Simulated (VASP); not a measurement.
# GaS monolayer and its bilayer, part 2 of 2

Aim: relax GaS monolayer, place its levels against the vacuum, then find how two sheets stack and bind.

VASP 6.6.1, plane waves and PAW; the level of theory is named at each step.

So far. Step 12 (A rigid stacking): Energy at zero smearing: -35.21063 eV. Step 13 (Relaxing the bilayer): The run ended after 2 ionic steps, 0.000 eV below its first step, once the forces on the free atoms met EDIFFG = -0.015.

### Step 14. Levels and bands of the bilayer

The same static run as for one sheet shows what the neighbour does to the levels.

INCAR reads:

```
SYSTEM = GaS
PREC = Normal
ENCUT = 350
EDIFF = 1E-06
NELM = 120
ISMEAR = 0
SIGMA = 0.03
LREAL = .FALSE.
ALGO = Fast
GGA = PE
IVDW = 12
NBANDS = 26
LORBIT = 11
LWAVE = .FALSE.
LCHARG = .FALSE.
KPAR = 4
IDIPOL = 3
LDIPOL = .TRUE.
DIPOL = 0.5 0.5 0.5
LVHAR = .TRUE.
LVACPOTAV = .TRUE.
NEDOS = 1500
```

POSCAR reads:

```
GaS
1.0
    3.6031627754      0.0000000000      0.0000000000
   -1.8015813877      3.1204304975      0.0000000000
    0.0000000000      0.0000000000     29.4062639824
Ga S
4 4
Direct
    0.3333333300      0.6666666700      0.3264775589
    0.3333333300      0.6666666700      0.4099181869
    0.6666666700      0.3333333300      0.5900873542
    0.6666666700      0.3333333300      0.6735217508
    0.6666666700      0.3333333300      0.2890395908
    0.6666666700      0.3333333300      0.4472668892
    0.0000000000      0.0000000000      0.5527286961
    0.0000000000      0.0000000000      0.7109599731
```

KPOINTS reads:

```
Automatic mesh
0
Gamma
12 12 1
0 0 0
```

KPOINTS_OPT reads:

```
Line mode
14
Line-mode
Reciprocal
  0.00000000   0.00000000   0.00000000 GAMMA
  0.50000000   0.00000000   0.00000000 M

  0.50000000   0.00000000   0.00000000 M
  0.33333333   0.33333333   0.00000000 K

  0.33333333   0.33333333   0.00000000 K
  0.00000000   0.00000000   0.00000000 GAMMA
```

Potentials, in the order of the species: Ga and S (PBE family, release 64).

Command:

```bash
mpirun -np 4 vasp_std
```

The job ended after 21 s (4 MPI ranks of AMD EPYC 9R45, shared host; peak memory 1.1 GiB).

This step gave:

* electronic cycles: 22
* Fermi energy: -1.508 eV
* least gap on mesh and path: 2.100 eV
* least direct gap on mesh and path: 2.190 eV
* vacuum levels: 4.318, 4.329 eV
* ionisation potentials of the upper and lower face: 5.964, 5.975 eV
* electron affinities of the upper and lower face: 3.863, 3.874 eV

Electronic bands along the path, in eV, zero at the valence-band top; v1 is the highest filled band, c1 the lowest empty one:

```
          point     v4     v3     v2     v1    c1    c2    c3    c4
              Γ  -1.03  -1.03  -0.73  -0.03  2.16  2.54  3.31  3.38
0.46 of the way  -1.65  -1.59  -0.50  -0.21  3.00  3.11  3.26  3.36
              M  -2.16  -2.08  -1.54  -1.43  2.10  2.20  2.48  2.60
0.46 of the way  -2.10  -1.92  -1.49  -1.44  2.60  2.64  3.06  3.22
              K  -1.95  -1.88  -1.65  -1.56  2.38  2.43  3.55  3.55
0.46 of the way  -2.43  -2.11  -0.59  -0.50  3.33  3.38  3.58  3.72
              Γ  -1.03  -1.03  -0.73  -0.03  2.16  2.54  3.31  3.38
```

Of the projections kept (Ga, S), the largest for each band there; the rest of the weight can lie on other orbitals:

```
point      v4      v3       v2       v1       c1       c2       c3       c4
    Γ  S 0.80  S 0.80   S 0.62   S 0.66  Ga 0.53  Ga 0.50  Ga 0.74  Ga 0.75
    M  S 0.70  S 0.75  Ga 0.60  Ga 0.59  Ga 0.63  Ga 0.65  Ga 0.67  Ga 0.67
    K  S 0.70  S 0.82  Ga 0.75  Ga 0.66  Ga 0.65  Ga 0.63  Ga 0.67  Ga 0.67
    Γ  S 0.80  S 0.80   S 0.62   S 0.66  Ga 0.53  Ga 0.50  Ga 0.74  Ga 0.75
```

Zero at the Fermi level. The planar average of the electrostatic potential by height:

height (Å), planar average of the electrostatic potential (eV) and a bar from the least value:
```
        0        5.8 ##############################
        1        5.8 ##############################
        2        5.8 ##############################
        3        5.8 ##############################
        4        5.8 ##############################
        5        5.8 ##############################
        6        5.8 ##############################
        7        5.4 #############################
        8       -3.2 ##############
        9       -8.6 #####
       10       -1.8 #################
       11        2.0 #######################
       12       -1.4 ##################
       13      -11.6 
       14        2.9 #########################
       15        4.8 ############################
       16       -8.3 ######
       17       -4.5 ############
       18       -1.2 ##################
       19        0.1 ####################
       20       -2.6 ###############
       21      -10.4 ##
       22        4.4 ############################
       23        5.8 ##############################
       24        5.8 ##############################
       25        5.8 ##############################
       26        5.8 ##############################
       27        5.8 ##############################
       28        5.8 ##############################
       29        5.8 ##############################
```

Density of states in the PAW spheres, an atom over height of the layer and energy from the Fermi level.

Values in states/eV, 22 rows by 8 columns, each cell a mean:
```
0.00 0.00 0.00 0.00 0.00 0.00 0.00 0.00
0.06 0.04 0.03 0.07 0.07 0.03 0.04 0.05
0.11 0.10 0.09 0.14 0.13 0.09 0.09 0.10
0.29 0.25 0.27 0.28 0.29 0.28 0.27 0.31
0.27 0.24 0.23 0.25 0.23 0.22 0.22 0.26
0.52 0.43 0.43 0.54 0.52 0.44 0.44 0.54
0.74 0.27 0.31 0.76 0.77 0.30 0.26 0.67
1.06 0.41 0.39 0.97 0.97 0.39 0.41 1.09
0.82 0.41 0.36 0.75 0.75 0.36 0.41 0.84
0.43 0.25 0.24 0.41 0.40 0.23 0.26 0.44
0.46 0.35 0.36 0.46 0.46 0.35 0.33 0.43
0.43 0.36 0.39 0.53 0.55 0.41 0.37 0.44
0.17 0.15 0.16 0.19 0.19 0.16 0.16 0.18
0.07 0.08 0.08 0.07 0.07 0.07 0.07 0.07
0.07 0.08 0.08 0.07 0.08 0.08 0.09 0.08
0.11 0.15 0.14 0.11 0.11 0.14 0.15 0.11
0.17 0.27 0.25 0.16 0.15 0.23 0.25 0.15
0.37 0.78 0.76 0.37 0.38 0.78 0.80 0.38
0.14 0.38 0.40 0.15 0.15 0.40 0.37 0.14
0.15 0.49 0.52 0.17 0.17 0.52 0.49 0.15
0.00 0.00 0.00 0.00 0.00 0.00 0.00 0.00
0.00 0.00 0.00 0.00 0.00 0.00 0.00 0.00
```
Columns: height of the layer (Å) from 8.5 to 20.9 (not evenly spaced); rows upwards: energy from the Fermi level (eV) from -7.9 to 0.5.

The map of layer states is cut here 0.5 eV above the Fermi level, so it leaves out the states above that.

The vacuum level lies 5.96 eV above the highest filled level at the upper face; both faces agree, as the slab has next to no dipole.

The program found no field-free point at its default tolerance, but its printed level agrees with the flat part of the planar average.

### Step 15. Derived quantities

This step: monolayer and bilayer, PBE + D3(BJ); plane waves and PAW (VASP 6.6.1).

This step runs nothing: it gathers the runs above.

This step gave:

```yaml
polarisability_per_area_of_the_slab_or_monolayer: 0.5027 Å
gap_with_spin_orbit: 2.546 eV
binding_energy: -17.61 meV/Å²
interlayer_gap: 3.101 Å
bilayer_gap: 2.100 eV
bilayer_level_below_vacuum: 5.964 eV
lattice_a: 3.603 Å
lattice_b: 3.603 Å
thickness: 4.653 Å
monolayer_gap: 2.541 eV
ionisation_potential_at_the_upper_face: 6.286 eV
```

VASP counts both for electrons: a positive EFIELD is a field along -c, and a positive dipole, in electrons times A, points along -c. Field, by row:

```
EFIELD (eV/Å)  dipole along z of the monolayer (e Å)  energy change of the monolayer (eV)
         -0.1                               -0.03927                            -0.001963
            0                                      0                                    0
          0.1                                0.03924                            -0.001961
```

Rigid sheets, 3.1 Å apart. Stackings, by row:

```
                              stacking  energy above the lowest (meV/Å²)
     same orientation, shift 0.33 0.67                                 0
turned by 180 degrees, shift 0.67 0.33                            0.1006
turned by 180 degrees, shift 0.00 0.00                            0.1149
turned by 180 degrees, shift 0.33 0.67                             14.76
     same orientation, shift 0.00 0.00                             15.01
```

The polarisability is the slope of the dipole against the field, as a volume for each unit of area.

### Step 16. Outcome

```
lattice a                                        : 3.60 Å
monolayer gap                                    : 2.54 eV
gap with spin orbit                              : 2.55 eV
binding energy                                   : -17.6 meV/Å²
bilayer gap                                      : 2.10 eV
polarisability per area of the slab or monolayer : 0.503 Å
```

In words: The monolayer relaxes to a = 3.603 Å and has a gap of 2.54 eV. The ionisation potential is 6.29 eV at both faces. Of 5 rigid stackings the lowest has the upper sheet in the same orientation and shifted by (0.33, 0.67) in cell vectors, and the highest lies 15.0 meV/Å² above it. The relaxation met its force threshold with the sheets still at the typed distance, 3.10 Å, so that is no equilibrium value; there they bind by 17.6 meV/Å². The next stacking lies close, and only the lowest was relaxed, so the order could change. The second sheet narrows the gap, to 2.10 eV. All runs are without spin polarisation. The bilayer keeps the monolayer's lattice, and only high-symmetry stackings were tried. Semilocal gaps are too small. Levels against the vacuum, binding and the bilayer's gap are without spin-orbit coupling.

[Lines on the potential files, build, host, timing and source positions are cut from VASP's logs without a mark.]

[Logs are printed without paths, hosts, clocks, repeated set-up lines and the standing remarks that a program may print on its own settings, such as how far it seeks lower states.]

[Hosts, paths, dates, database ids (printed as entryN), source tags and the programs' standing remarks are cut or masked in the printed files.]

[Runs that stopped without an error message from VASP are left out.]

[In band tables of VASP the shares of atoms and orbitals are scaled to a sum of 1 inside the atoms' spheres.]
